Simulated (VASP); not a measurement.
Calculation: PBE GGA, VASP's PBE PAW potentials (set 64) (plane waves; VASP 6.6.1).

VASP ran on this input.

### KPOINTS
```
K-points
0
G
8 8 8
```

**INCAR**
```
ENCUT = 520   # plane-wave cut-off (eV)
LMAXMIX = 6
ALGO = Normal
GGA = PE
ISMEAR = 0   # Gaussian
ISIF = 2   # forces and stress, cell fixed
LASPH = .TRUE.   # aspherical one-centre terms
IMIX = 1
LWAVE = .FALSE.
AMIX = 0.2
PREC = Accurate
EDIFF = 1E-6   # SCF stop (eV)
NELM = 100
LCHARG = .FALSE.
SIGMA = 0.05
BMIX = 3.0
LREAL = .FALSE.   # projection in real space or not
SYSTEM = EuO
```

POSCAR:
```
EuO
1
    0.0000000000     2.6214000000     2.6214000000
    2.6214000000     0.0000000000     2.6214000000
    2.6214000000     2.6214000000     0.0000000000
Eu O
1 1
Direct
  0.0000000000   0.0000000000   0.0000000000
  0.5000000000   0.5000000000   0.5000000000
```

POTCAR, in this order: Eu_2 O (PBE.64 set). Program: vasp_std.

**Question.** What will the output report for the number of irreducible k-points (NKPTS), number of bands (NBANDS), largest plane-wave count, number of space-group operations, FFT grid (NGX, NGY, NGZ)?

**Answer.** 
number of irreducible k-points (NKPTS): 29
number of bands (NBANDS): 11
largest plane-wave count: 982
number of space-group operations: 48
FFT grid (NGX, NGY, NGZ): 28 × 28 × 28

The compound is EuO in the rock salt structure. The cell was not relaxed at this level. The run is one of a series of settings (AMIX = 0.2, BMIX = 3.0, IMIX = 1 against the base run), some of them coarse on purpose. The 4f electrons are frozen in the core of the lanthanide potential, so 4f levels, which can set the real gap, and their magnetism are missing.
